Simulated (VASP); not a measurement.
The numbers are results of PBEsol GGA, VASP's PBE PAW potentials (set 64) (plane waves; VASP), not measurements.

VASP ran on this input.

File POSCAR:
```
SnP
1
    0.0000000000     2.7179468277     2.7593368809
    2.7593368809     0.0000000000     2.7593368809
    2.7593368809     2.7179468277     0.0000000000
Sn P
1 1
Direct
  0.5000000000   0.5000000000   0.5000000000
  0.0000000000   0.0000000000   0.0000000000
```

**KPOINTS**
```
Automatic mesh
0
Gamma
10 10 10
0 0 0
```

### INCAR
```
! general
SYSTEM  = SnP
PREC    = Accurate
ENCUT   = 480
LREAL   = .FALSE.
LASPH   = .TRUE.

! electronic loop
EDIFF   = 1E-7
NELM    = 100
ALGO    = Normal
LMAXMIX = 4

! smearing
ISMEAR  = 1
SIGMA   = 0.1

! functional
GGA     = PS

! ions
ISIF    = 2

! output
LWAVE   = .FALSE.
LCHARG  = .FALSE.
```

POTCAR, in this order: Sn_d P (PBE.64 set). Program: vasp_std.

**Question.** What will the output report for the number of irreducible k-points (NKPTS), number of bands (NBANDS), largest plane-wave count, number of space-group operations, FFT grid (NGX, NGY, NGZ)?

**Answer.** 
The number of irreducible k-points (NKPTS) is 102 and the number of bands (NBANDS) is 13. The largest plane-wave count is 1002, the number of space-group operations comes out as 16 and the FFT grid (NGX, NGY, NGZ) is 28 × 28 × 28.

The structure comes from a computed database's SnP entry (Fm-3m); how it stands against other phases isn't given here. This cell was strained or had an atom moved on purpose. The electron count is odd and the run is not spin-polarised, which forces a metal.
